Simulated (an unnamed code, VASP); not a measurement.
**PtS2 (1T-PtS2 monolayer) in two plane-wave programs**

Wanted: the spread between two codes on one cell, functional and k mesh. The cell is taken from a series of runs on this material, whose earlier steps may have relaxed, scaled, displaced or heated it; both programs get it as it stands.

Program: the unnamed code. Level of theory: plane waves, with VASP 6.6.1 beside it; PBE with D3(BJ). Results are calculated unless marked as measured.

## Step 1: Set-up

The cell holds 3 atoms: 2 S and 1 Pt. Cell: a = 3.542 Å, b = 3.542 Å, c = 20.484 Å, α = 90.0°, β = 90.0°, γ = 120.0°. Vacuum lies along c.

## Step 2: VASP: single point, PBE with D3(BJ)

A single point takes one fixed geometry, so differences don't come from the geometry; what else differs is listed under the comparison.

Lines of VASP's logs that name or quote its potential files are left out.

File INCAR:

```
SYSTEM = PtS2
PREC = Accurate
ENCUT = 400
EDIFF = 1E-06
NELM = 120
ISMEAR = -1
SIGMA = 0.02585
LREAL = .FALSE.
ALGO = Normal
GGA = PE
IVDW = 12
NBANDS = 17
LASPH = .TRUE.
LORBIT = 11
LWAVE = .FALSE.
LCHARG = .FALSE.
ISIF = 2
LDIPOL = .TRUE.
IDIPOL = 3
DIPOL = 0.5 0.5 0.5
LVHAR = .TRUE.
GGA_COMPAT = .FALSE.
EFERMI = MIDGAP
NELMDL = -8
```

File POSCAR:

```
PtS2
1.0
    3.5416318154      0.0000000000      0.0000000000
   -1.7708159077      3.0671431230      0.0000000000
    0.0000000000      0.0000000000     20.4836055961
S Pt
2 1
Direct
    0.6666666667      0.3333333333      0.4393757709
    0.3333333333      0.6666666667      0.5606242291
    0.0000000000      0.0000000000      0.5000000000
```

File KPOINTS:

```
Automatic mesh
0
Gamma
18 18 1
0 0 0
```

Potentials, in the order of the species: S and Pt (PBE family, release 64).

Command:

```console
mpirun -np 1 vasp_std
```

Numbers of over 12 decimals in the logs are rounded to 6 here.

What it wrote:

```text
[banner, memory and clock lines left out]
running    1 mpi-ranks, on    1 nodes
 distrk:  each k-point on    1 cores,    1 groups
 distr:  one band on    1 cores,    1 groups

 POSCAR found type information on POSCAR S Pt
 POSCAR found :  2 types and       3 ions
 LDA part: xc-table for (Slater+PW92), standard interpolation
 POSCAR, INCAR and KPOINTS ok, starting setup
 FFT: planning ... GRIDC
 FFT: planning ... GRID_SOFT
 FFT: planning ... GRID
 WAVECAR not read
 entering main loop
       N       E                     dE             d eps       ncg     rms          rms(c)
DAV:   1     0.152712526341E+03    0.15271E+03   -0.68412E+03  1258   0.786E+02
DAV:   2    -0.187849045794E+01   -0.15459E+03   -0.14825E+03  1864   0.168E+02
DAV:   3    -0.165457795458E+02   -0.14667E+02   -0.14564E+02  1551   0.645E+01
DAV:   4    -0.168214447046E+02   -0.27567E+00   -0.27538E+00  1723   0.102E+01
DAV:   5    -0.168268936837E+02   -0.54490E-02   -0.54482E-02  1789   0.138E+00
DAV:   6    -0.168270864357E+02   -0.19275E-03   -0.19273E-03  1840   0.242E-01
DAV:   7    -0.168270934286E+02   -0.69929E-05   -0.69929E-05  1831   0.391E-02
DAV:   8    -0.168270938164E+02   -0.38781E-06   -0.38781E-06  1591   0.845E-03    0.175E+01
DAV:   9    -0.156962033786E+02    0.11309E+01   -0.74377E+00  1425   0.255E+01    0.114E+01
DAV:  10    -0.155118932823E+02    0.18431E+00   -0.19512E+00  1382   0.139E+01    0.464E+00
DAV:  11    -0.154570320075E+02    0.54861E-01   -0.13357E-01  1617   0.357E+00    0.981E-01
DAV:  12    -0.154519993411E+02    0.50327E-02   -0.30220E-02  1596   0.153E+00    0.251E-01
DAV:  13    -0.154522255860E+02   -0.22624E-03   -0.20569E-03  1584   0.315E-01    0.277E-01
DAV:  14    -0.154522442958E+02   -0.18710E-04   -0.34078E-05  1901   0.463E-02    0.290E-01
DAV:  15    -0.154539915198E+02   -0.17472E-02   -0.47492E-03  1611   0.347E-01    0.100E+00
DAV:  16    -0.154540439026E+02   -0.52383E-04   -0.72633E-05  1691   0.514E-02    0.102E+00
DAV:  17    -0.154533290808E+02    0.71482E-03   -0.42510E-04  1588   0.988E-02    0.708E-01
DAV:  18    -0.154529131204E+02    0.41596E-03   -0.10109E-02  1599   0.509E-01    0.612E-01
DAV:  19    -0.154525093012E+02    0.40382E-03   -0.77763E-04  1557   0.146E-01    0.236E-01
DAV:  20    -0.154524522133E+02    0.57088E-04   -0.20915E-04  1644   0.720E-02    0.498E-02
DAV:  21    -0.154524547906E+02   -0.25773E-05   -0.59415E-06  1612   0.138E-02    0.294E-02
DAV:  22    -0.154524568058E+02   -0.20153E-05   -0.13711E-06  1319   0.838E-03    0.118E-02
DAV:  23    -0.154524597134E+02   -0.29076E-05   -0.35883E-06  1555   0.975E-03    0.112E-02
DAV:  24    -0.154524601785E+02   -0.46504E-06   -0.61633E-07  1319   0.410E-03
   1 F= -.16280732E+02 E0= -.16280732E+02  d E =-.942459E-16
```

From OUTCAR (step 2):

```text
ion  position               nearest neighbor table
   1  0.667  0.333  0.439-   3 2.39   3 2.39   3 2.39
   2  0.333  0.667  0.561-   3 2.39   3 2.39   3 2.39
   3  0.000  0.000  0.500-   1 2.39   2 2.39   1 2.39   2 2.39   1 2.39   2 2.39

  LATTYP: Found a hexagonal cell.
 ALAT       =     3.5416318154
 C/A-ratio  =     5.7836631993

 Subroutine GETGRP returns: Found 12 space group operations
 (whereof 12 operations were pure point group operations)

The static configuration has the point symmetry D_3d.

 Found     37 irreducible k-points:

   k-points           NKPTS =     37   k-points in BZ     NKDIM =     37   number of bands    NBANDS=     17

   dimension x,y,z NGX =    24 NGY =   24 NGZ =  140
   dimension x,y,z NGXF=    48 NGYF=   48 NGZF=  280

   ENCUT  =  400.0 eV  29.40 Ry    5.42 a.u.   5.78  5.78 33.40*2*pi/ulx,y,z

   NELECT =      22.0000    total number of electrons

 k-points in reciprocal lattice and weights: Automatic mesh
   0.00000000  0.00000000  0.00000000       0.003
   0.05555556  0.00000000  0.00000000       0.019
   0.11111111  0.00000000  0.00000000       0.019
   0.16666667 -0.00000000  0.00000000       0.019
   0.22222222 -0.00000000  0.00000000       0.019
   0.27777778  0.00000000  0.00000000       0.019
   0.33333333 -0.00000000  0.00000000       0.019
   0.38888889  0.00000000  0.00000000       0.019
   0.44444444 -0.00000000  0.00000000       0.019
[...]
0.33333333  0.27777778  0.00000000       0.037
   0.33333333  0.33333333  0.00000000       0.006

 dipolmoment           0.000000      0.000000     -0.000000 electrons x Angstroem

 average (electrostatic) potential at core
       1 -94.5106       2 -94.5106       3 -77.5191

 E-fermi :  -2.4269

 k-point     1 :       0.0000    0.0000    0.0000
  band No.  band energies     occupation
    ...
      7      -6.1997      2.00000
      8      -4.1572      2.00000
      9      -4.0304      2.00000
     10      -3.5603      2.00000
     11      -3.5603      2.00000
     12      -0.0832      0.00000
     13      -0.0832      0.00000
     14       2.0952      0.00000
     15       2.4818      0.00000
     16       2.9460      0.00000
    ...

 k-point     2 :       0.0556    0.0000    0.0000
  band No.  band energies     occupation
    ...
      7      -6.2334      2.00000
      8      -4.3548      2.00000
      9      -3.9682      2.00000
     10      -3.5382      2.00000
     11      -3.4656      2.00000
     12      -0.2910      0.00000
     13      -0.1388      0.00000
     14       2.1881      0.00000
     15       2.5659      0.00000
     16       3.1134      0.00000
    ...

 k-point     3 :       0.1111    0.0000    0.0000
  band No.  band energies     occupation
    ...
      7      -6.3183      2.00000
      8      -4.7234      2.00000
      9      -3.8073      2.00000
     10      -3.4960      2.00000
     11      -3.3565      2.00000
     12      -0.7643      0.00000
     13      -0.2747      0.00000
     14       2.4339      0.00000
     15       2.7483      0.00000
     16       3.2940      0.00000
    ...

 Edisp (eV)   -0.82827

  Total      -0.18701    -0.18701    -0.12785     0.00000    -0.00000     0.00000
  in kB      -1.34659    -1.34659    -0.92059     0.00000    -0.00000     0.00000
  external pressure =       -1.20 kB  Pullay stress =        0.00 kB

  energy-cutoff  :      400.00
  volume of cell :      222.51
      direct lattice vectors                 reciprocal lattice vectors
     3.541631815  0.000000000  0.000000000     0.282355720  0.163018151  0.000000000
    -1.770815908  3.067143123  0.000000000     0.000000000  0.326036302  0.000000000
     0.000000000  0.000000000 20.483605596     0.000000000  0.000000000  0.048819530

 POSITION                                       TOTAL-FORCE (eV/Angst)
 -----------------------------------------------------------------------------------
      1.77082      1.02238      9.00000         0.000000     -0.000000      0.039810
     -0.00000      2.04476     11.48361        -0.000000      0.000000     -0.039810
      0.00000      0.00000     10.24180         0.000000      0.000000      0.000000
 -----------------------------------------------------------------------------------
    total drift:                               -0.000000     -0.000000      0.000000

  FREE ENERGIE OF THE ION-ELECTRON SYSTEM (eV)
  ---------------------------------------------------
  free  energy   TOTEN  =       -16.2807317876 eV

  energy  without entropy=      -16.2807317876  energy(sigma->0) =      -16.28073179

 vacuum level on the upper side and lower side of the slab         3.008         3.008

 total charge
# of ion       s       p       d       tot
------------------------------------------
    1        1.359   2.279   0.000   3.638
    2        1.359   2.279   0.000   3.638
    3        0.693   0.780   7.967   9.440
--------------------------------------------------
tot          3.411   5.338   7.967  16.716

[... 3 further parts left out ...]
```

## Step 3: unnamed code: single point, PBE with D3(BJ)

The unnamed code runs on its PAW soft_1 files.

The same cell, functional, mesh and smearing now go to the unnamed code, which takes its cutoff from its data sets.

File input.yaml:

```yaml
crystal:
  lattice:
    - [3.5416318154, 0.0, 0.0]
    - [-1.7708159077, 3.067143123, 0.0]
    - [0.0, 0.0, 20.4836055961]
  atoms:
    - { symbol: S, position: [0.6666666667, 0.3333333333, 0.4393757709] }
    - { symbol: Pt, position: [0.0, 0.0, 0.5] }
    - { symbol: S, position: [0.3333333333, 0.6666666667, 0.5606242291] }
kpoints:
  mp_grid: { grid: [18, 18, 1] }
  band_path:
    path: [[0, 0, 0], [0.5, 0, 0], [0.33333333, 0.33333333, 0], [0, 0, 0]]
    npoints: 16
hamiltonian:
  xc: pbe
  dispersion: d3bj
  pseudopotentials: { kind: paw, paw: { folder: soft_1 } }
scf:
  occupations: { method: fermi_dirac, width: 0.02585 }
  convergence: { dr2_threshold: 1.0e-10 }
efield:
  axis: 3
  dipole_correction: true
  ramp_position: 0.97
  ramp_width: 0.06
  amplitude: 0
output:
  dos: { projected: true, e_range: [-6, 5] }
  write_potential: true
  write_density: true
  volumetric_format: npy
  elf: true
```

Command:

```console
dft run input.yaml --threads 2 --pin off --max-ram 3072MiB --backend cpu --events-out ev --progress --plain --runs-dir out
```

What it wrote:

```text
Engine: dft, aarch64-unknown-linux-gnu
Pseudopotentials: kind: paw
Pseudopotential: S, paw, valence charge 6, recommended cutoff 420 eV (normal), soft_1/S.paw
Pseudopotential: Pt, paw, valence charge 18, recommended cutoff 420 eV (normal), soft_1/Pt.paw
Functional definition: PBE
  parameter kappa = 0.804
  parameter beta = 0.066725
  exchange = pbe_x(kappa = kappa, mu = beta*pi^2/3)
  correlation = pbe_c(beta = beta)
Crystal: 3 atoms, lattice volume = 222.507 Å³
Basis set: ecut = 420 eV, 4335 PW (Γ)
Bands: 19, of which v1, the nominal top of the filled ones, is band 15 counted from 1 (14 counted from 0)
Symmetry: 6 space group operations
k-points: 37 of 324 (time reversal used)
Non-local potential: S, projectors of the file, l = 0: 2, l = 1: 2, l = 2: 1
Non-local potential: Pt, projectors of the file, l = 0: 3, l = 1: 2, l = 2: 2, l = 3: 1
PAW form: soft (Blöchl's): semilocal exchange-correlation on the pseudo side does not see the compensation charge
PAW one-centre angular grid: S, 110 points (default); XC on 64 Gauss nodes
PAW one-centre angular grid: Pt, 590 points (default); XC on 64 Gauss nodes
Initial density: superposition of atomic densities (neutral atoms: chi_scale 0, normalization atom)
Initial wavefunctions: pseudopotential atomic-orbital guess
Functional: x = pbe(κ = 0.804, μ = 0.219515), c = pbe(β = 0.066725)
SCF iter   1: F=—  HF=-14332.103321 eV  |F-HF|=—  |Δ(HF+E_count)|=         —  Δρ=5.14e-2  dr2=7.22e0  ethr=3.10e-3  p=0.000 e·Å  D=2.25e-14 V/Å  ΔV_dip=-0.00 eV  dr2_dipole=2.48e-8  V_vac-E_F(+/−)=4.79/4.79 eV  ⟨swp⟩=11.0  Hψ=5193  notcnv=0
efield: sawtooth ramp at fractional position 0.9700 (set: `efield.ramp_position`, or a place that a band, a saddle search or an elastic batch's reference lends), width 0.0600; the density the first Hamiltonian is built on has a dipole p = 0.000 e·Å; the dipole correction subtracts the counter field D = 2.25e-14 V/Å, which shifts the + side's vacuum level by -0.00 eV against the − side's; the planar-averaged density in the ramp window peaks in size at 5.1e-6 e/Å³
preconditioner: auto → none  [insulator: Δε(μ)=1.778 eV  Ē_g=9.236 eV  σ=0.026 eV  W_gap=1.00  n_scr=12 (ndim 8)  ℏωp=11.7 eV  f_vac=0.702  D(μ)=0.00/eV (n_scr^D=0)  ε∞_Penn≈2.6]
SCF iter   2: F=—  HF=-14333.359205 eV  |F-HF|=—  |Δ(HF+E_count)|=    1.26e0  Δρ=5.25e-2  dr2=1.26e1  ethr=3.10e-3  p=-0.000 e·Å  D=-1.00e-4 V/Å  ΔV_dip=0.00 eV  dr2_dipole=1.07e-6  V_vac-E_F(+/−)=6.84/6.83 eV  ⟨swp⟩=4.9  Hψ=2463  notcnv=0
SCF iter   3: F=—  HF=-14330.890268 eV  |F-HF|=—  |Δ(HF+E_count)|=    2.47e0  Δρ=1.54e-2  dr2=6.80e-1  ethr=3.10e-3  p=0.000 e·Å  D=7.93e-5 V/Å  ΔV_dip=-0.00 eV  dr2_dipole=6.43e-7  V_vac-E_F(+/−)=5.88/5.88 eV  ⟨swp⟩=4.1  Hψ=2186  notcnv=0
SCF iter   4: F=—  HF=-14330.776879 eV  |F-HF|=—  |Δ(HF+E_count)|=   1.13e-1  Δρ=4.37e-3  dr2=5.33e-2  ethr=2.27e-3  p=-0.002 e·Å  D=-1.91e-3 V/Å  ΔV_dip=0.04 eV  dr2_dipole=2.81e-4  V_vac-E_F(+/−)=5.49/5.45 eV  ⟨swp⟩=3.2  Hψ=1422  notcnv=0
SCF iter   5: F=—  HF=-14330.769760 eV  |F-HF|=—  |Δ(HF+E_count)|=   7.12e-3  Δρ=1.77e-3  dr2=3.19e-2  ethr=1.78e-4  p=0.010 e·Å  D=8.11e-3 V/Å  ΔV_dip=-0.17 eV  dr2_dipole=5.18e-3  V_vac-E_F(+/−)=5.31/5.48 eV  ⟨swp⟩=3.6  Hψ=1357  notcnv=0
SCF iter   6: F=—  HF=-14330.766587 eV  |F-HF|=—  |Δ(HF+E_count)|=   3.17e-3  Δρ=1.07e-3  dr2=4.29e-3  ethr=1.06e-4  p=-0.001 e·Å  D=-6.54e-4 V/Å  ΔV_dip=0.01 eV  dr2_dipole=1.16e-5  V_vac-E_F(+/−)=5.40/5.39 eV  ⟨swp⟩=3.1  Hψ=1003  notcnv=0
SCF iter   7: F=—  HF=-14330.765796 eV  |F-HF|=—  |Δ(HF+E_count)|=   7.91e-4  Δρ=2.39e-4  dr2=4.63e-4  ethr=1.43e-5  p=-0.001 e·Å  D=-9.10e-4 V/Å  ΔV_dip=0.02 eV  dr2_dipole=5.00e-5  V_vac-E_F(+/−)=5.45/5.43 eV  ⟨swp⟩=2.2  Hψ=1136  notcnv=0
SCF iter   8: F=—  HF=-14330.765731 eV  |F-HF|=—  |Δ(HF+E_count)|=   6.50e-5  Δρ=4.63e-5  dr2=4.75e-6  ethr=1.54e-6  p=0.000 e·Å  D=9.44e-5 V/Å  ΔV_dip=-0.00 eV  dr2_dipole=8.75e-9  V_vac-E_F(+/−)=5.43/5.43 eV  ⟨swp⟩=2.1  Hψ=1007  notcnv=0
SCF iter   9: F=—  HF=-14330.765727 eV  |F-HF|=—  |Δ(HF+E_count)|=   3.71e-6  Δρ=1.44e-5  dr2=1.81e-7  ethr=1.58e-8  p=-0.000 e·Å  D=-1.09e-6 V/Å  ΔV_dip=0.00 eV  dr2_dipole=2.21e-9  V_vac-E_F(+/−)=5.43/5.43 eV  ⟨swp⟩=3.4  Hψ=1595  notcnv=0
SCF iter  10: F=—  HF=-14330.765809 eV  |F-HF|=—  |Δ(HF+E_count)|=   8.23e-5  Δρ=2.83e-6  dr2=2.39e-8  ethr=6.04e-10  p=0.000 e·Å  D=8.37e-6 V/Å  ΔV_dip=-0.00 eV  dr2_dipole=6.27e-12  V_vac-E_F(+/−)=5.43/5.43 eV  ⟨swp⟩=2.0  Hψ=1105  notcnv=0
SCF iter  11: F=—  HF=-14330.765809 eV  |F-HF|=—  |Δ(HF+E_count)|=  2.44e-10  Δρ=8.62e-7  dr2=2.54e-9  ethr=7.96e-11  p=-0.000 e·Å  D=-2.37e-6 V/Å  ΔV_dip=0.00 eV  dr2_dipole=4.40e-11  V_vac-E_F(+/−)=5.43/5.43 eV  ⟨swp⟩=2.0  Hψ=1096  notcnv=0
SCF iter  12: F=-14330.765809 eV  HF=-14330.765809 eV  |F-HF|=4.37e-11  |Δ(HF+E_count)|=  1.64e-10  Δρ=1.79e-7  dr2=4.20e-11  ethr=1.00e-12  p=0.000 e·Å  D=2.06e-7 V/Å  ΔV_dip=-0.00 eV  dr2_dipole=6.00e-13  V_vac-E_F(+/−)=5.43/5.43 eV  ⟨swp⟩=4.4  Hψ=3011  notcnv=0
SCF 1 converged in 12 iterations: F = -14330.765809 eV  dr2 = 4.20e-11
  greatest PAW one-centre occupation: 1.000 electrons in one spin orbital (limit 2), on the Pt atom at site 1 (counted from 0), in its partial waves of l = 0
NSCF: frozen V_eff on 49 k-points
efield: sawtooth ramp at fractional position 0.9700 (kept from the solve that this one continues, or follows in the run), width 0.0600; the density the first Hamiltonian is built on has a dipole p = 0.000 e·Å; the dipole correction subtracts the counter field D = 2.06e-7 V/Å, which shifts the + side's vacuum level by -0.00 eV against the − side's; the planar-averaged density in the ramp window peaks in size at 5.1e-6 e/Å³
WARN: The output density's exchange-correlation potential varies sharply where the density is thin. Do not read a vacuum level from v_tot or v_xc, or from such a field of the output density. On a cell that repeats whose density bears no net charge and no dipole along the vacuum's axis use v_es (v_loc + v_h of the components); under efield.dipole_correction with no amplitude use v_es + v_field, which holds any externa [...]
SCF converged after 12 iterations
Free energy (F): -14330.765809 eV
Harris-Foulkes:  -14330.765809 eV  (|F-HF|=4.37e-11)
Internal energy: -14330.765809 eV  (E = F + TS)
E sigma→0 (E₀):  -14330.765809 eV
Fermi energy:    -1.377743 eV
Dipole field:    D = 0.000001 V/Å  (p = 0.000001 e·Å, saw-weighted, corrected)
Work function:   Φ+ = 5.4322 eV   Φ− = 5.4322 eV
Levels:          The Fermi level and band energies are counted from a zero that moves with the ramp; work functions are not
--- Per-component energies (eV) ---
  E_band       = -686.113325
  E_kinetic    = 805.338306
  E_local      = -20540.680060  (includes V_loc(G=0)·N_el)
  E_nonlocal   = 271.799679
  E_hartree    = 9774.736581
  E_xc         = -409.286120
  E_vxc        = -435.662753  (∫ρ·V_xc dr)
  E_paw        = -10700.379329  (= ΣΔE_a)
  E_vpaw       = -336.383083  (= ΣTr[D̂ρ^β])
  E_aug_tail   = 0.001098  (compensation charges beyond the density's cutoff)
  E_efield     = 0.000000  (sawtooth field / dipole correction)
  E_vefield    = 0.000000  (∫n·V_field dr)
  E_ewald      = 6468.532372
  E_disp       = -0.828336  (pairwise vdW)
  E_smearing   = -0.000000  (= −TS)
  E_closure    = -0.000000  (closes the sum)
  Σ components = -14330.765809   (vs F -14330.765809, Δ=0.00e0)
--- Band table (eV; the first three rows and the last of 37) ---
  k-point 0: bands = [... 11 lower, -3.1155, -3.0023, -2.5329, -2.5329, 0.9517, 0.9517, 3.1372, 3.5075]
  k-point 1: bands = [... 11 lower, -3.3163, -2.9398, -2.5107, -2.4354, 0.7435, 0.8961, 3.2316, 3.5986]
  k-point 2: bands = [... 11 lower, -3.6879, -2.7778, -2.4684, -2.3244, 0.2694, 0.7600, 3.4810, 3.7894]
  k-point 36: bands = [... 11 lower, -4.7553, -4.5908, -2.9887, -2.9887, -0.1175, -0.1175, 4.5796, 6.6649]
```

Wall time 12 s (2 threads of Arm Neoverse V2, shared host); peak memory 0.48 GiB.

## Step 4: Comparison

Known differences besides the potentials themselves: the data sets hold 30 valence electrons in the unnamed code (on its PAW soft_1 files) and 22 in VASP; the cutoff is 420 eV in the unnamed code and 400 eV in VASP. Total energies have different zeros and are not compared.

Compared:

```csv
quantity,unnamed code,VASP,difference
gap on the k mesh (eV),1.815,1.819,-0.004
```

A gap on the mesh is an upper bound, since the band edges may lie between its points; neither run holds spin-orbit coupling, which can move the band edges of a compound of Pt. Where the cell holds vacuum, a pressure given here is an average over it and none of the material.

## Step 5: Outcome

| Property | Result |
| --- | --- |
| difference in gap on the k mesh (single point, PBE with D3(BJ)) | -0.0039 eV |

**Reading.** The difference in gap on the k mesh is -0.0039 eV (single point, PBE with D3(BJ)), within the 0.08 eV picked in this series as the mark of a large difference. The data sets hold unlike numbers of valence electrons (30 in the unnamed code and 22 in VASP), so part of the differences may come from the potentials. How closely two codes agree says nothing of how well the functional describes the real material.

[Lines on the potential files, build, host, timing and source positions are cut from VASP's logs without a mark.]

[Logs are printed without paths, hosts, clocks, repeated set-up lines and the standing remarks that a program may print on its own settings, such as how far it seeks lower states.]

[Hosts, paths, dates, database ids (printed as entryN), source tags and the programs' standing remarks are cut or masked in the printed files.]

[VASP runs that did not converge can be left out without a line of their own.]
